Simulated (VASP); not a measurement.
Given:

```xyz
2
Lattice="0.0000 2.1950 2.1950 2.1950 0.0000 2.1950 2.1950 2.1950 0.0000" Properties=species:S:1:pos:R:3 pbc="T T T"
Nb     0.0000     0.0000     0.0000
N      2.1950     2.1950     2.1950
```

The numbers are results of TPSS meta-GGA, VASP's PBE PAW potentials (set 64) (plane waves; VASP), not measurements. Numerical set-up: 520 eV cut-off, 13×13×13 Γ-centred mesh, first-order Methfessel-Paxton smearing of 0.10 eV, potentials Nb_sv N.

Task: The ions, cell shape and volume are relaxed. Predict the relaxed structure.

Result: 
```xyz
2
Lattice="0.0000 2.2092 2.2092 2.2092 0.0000 2.2092 2.2092 2.2092 0.0000" Properties=species:S:1:pos:R:3 pbc="T T T"
Nb     0.0000     0.0000     0.0000
N      2.2092     2.2092     2.2092
```
Space group Fm-3m (225), at a tolerance of 0.03 Å.

Task: How do energy and volume change from the first to the last step?

Result: The energy (σ→0) changes by -4.0 meV/atom and the volume by +1.9 %, in 3 ionic steps.

```csv
step,E(σ→0) (eV),max force (eV/Å),pressure (GPa),volume (Å³)
1,-31.2179,0.000,6.34,21.15
2,-31.1909,0.000,-12.00,22.46
3,-31.2258,0.000,-0.10,21.56
```

The compound is NbN in the rock salt structure, the cubic δ form, which competes with hexagonal ones. This run relaxes it. Symmetry was kept, so distortions that lower it aren't found. VASP warned that the highest band is occupied, so more bands are needed.
